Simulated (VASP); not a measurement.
VASP runs on TaAl3 (space group I4/mmm) share one base input (PBEsol GGA, plane waves, VASP's PBE PAW potentials (set 64)) and change the settings named in each case.

KPOINTS:
```
Regular mesh
0
Gamma
11 11 11
```

**INCAR**
```
SYSTEM = TaAl3
PREC = Accurate
ENCUT = 300
EDIFF = 1E-6
NELM = 100
ALGO = Normal
LREAL = .FALSE.
LASPH = .TRUE.
ISMEAR = 0
SIGMA = 0.1
GGA = PS
LMAXMIX = 6
LWAVE = .FALSE.
LCHARG = .FALSE.
ISIF = 2
```

POSCAR:
```
TaAl3
1
   -1.9171000000     1.9171000000     4.2512950000
    1.9171000000    -1.9171000000     4.2512950000
    1.9171000000     1.9171000000    -4.2512950000
Ta Al
1 3
Direct
  0.0000000000   0.0000000000   0.0000000000
  0.5000000000   0.5000000000   0.0000000000
  0.7500000000   0.2500000000   0.5000000000
  0.2500000000   0.7500000000   0.5000000000
```

POTCAR, in this order: Ta_pv Al (PBE.64 set). Program: vasp_std.

```csv
change,E(σ→0) (eV/atom),pressure (GPa),−TS (eV)
base run,-6.5201,-0.46,-0.0032
"GGA removed, POTCAR Ta_pv Al (LDA.64 set)",-6.6776,-3.66,-0.0030
"GGA_COMPAT = .FALSE., LNONCOLLINEAR = .TRUE., LSORBIT = .TRUE., MAGMOM = 0.0 0.0 0.0 0.0 0.0 0.0 0.0 0.0 0.0 0.0 0.0 0.0, program vasp_ncl",-6.6990,-0.50,-0.0029
KPOINTS 2×2×2 Γ-centred mesh,-6.3774,0.30,-0.0155
```
 Energies of different potentials or functionals have different zeros.  Unless said otherwise, spin-orbit coupling is left out, though it shifts the bands of the heavy elements here. At 300 eV the pressure can carry a Pulay error.

Left out are runs that ran out of time, are held back, or changed the cell or the kind of run, fixed moments of cells without a moment, rows past the twelfth, gaps on odd meshes, pressures of charged cells and columns that move by less than the noise.

The structure comes from a computed database's TaAl3 entry; how it stands against other phases isn't given here. The cell was not relaxed at this level.
